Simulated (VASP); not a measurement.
The cell holds one BAs (zinc blende) (110) slab, with vacuum along c, ions free to move until forces fall under 0.03 eV/Å, no reconstruction beyond this cell, dipole correction on. Ionisation potential and electron affinity count from the cell's own band edges, surface states included.

Here is the system:

```xyz
20
Lattice="4.8164 0.0000 0.0000 0.0000 3.4057 0.0000 0.0000 0.0000 32.1429" Properties=species:S:1:pos:R:3 pbc="T T T"
B      4.5572     0.0000    23.3600
B      2.4449     1.7029    22.0546
B      0.0299     0.0000    20.3242
B      2.4480     1.7029    18.6315
B      0.0388     0.0000    16.9240
B      2.4470     1.7029    15.2189
B      0.0398     0.0000    13.5113
B      2.4381     1.7029    11.8186
B      0.0367     0.0000    10.0883
B      2.1490     1.7029     8.7829
As     1.2628     0.0000    22.0436
As     3.5557     1.7029    23.9147
As     1.2443     0.0000    18.6279
As     3.6453     1.7029    20.3469
As     1.2428     0.0000    15.2165
As     3.6510     1.7029    16.9264
As     1.2371     0.0000    11.7959
As     3.6525     1.7029    13.5149
As     1.1475     0.0000     8.2282
As     3.6711     1.7029    10.0992
```

Level of theory: PBE GGA, VASP's PBE PAW potentials (set 64) (plane waves; VASP 6.6.1). Numerical set-up: 450 eV cut-off, 4×6×1 Γ-centred mesh, Gaussian smearing of 0.050 eV, potentials B As.

Slab and bulk use different k-meshes, so the surface energy is good to a few per cent at best.

Q: Predict its surface energy, ionisation potential, electron affinity.

A: 
```
Quantity                  Result
--------------------  ----------
surface energy        1.47 J/m^2
ionisation potential     5.07 eV
electron affinity        4.75 eV
```

The cell is a thin slab with vacuum, built from BAs (zinc blende): (110) face.
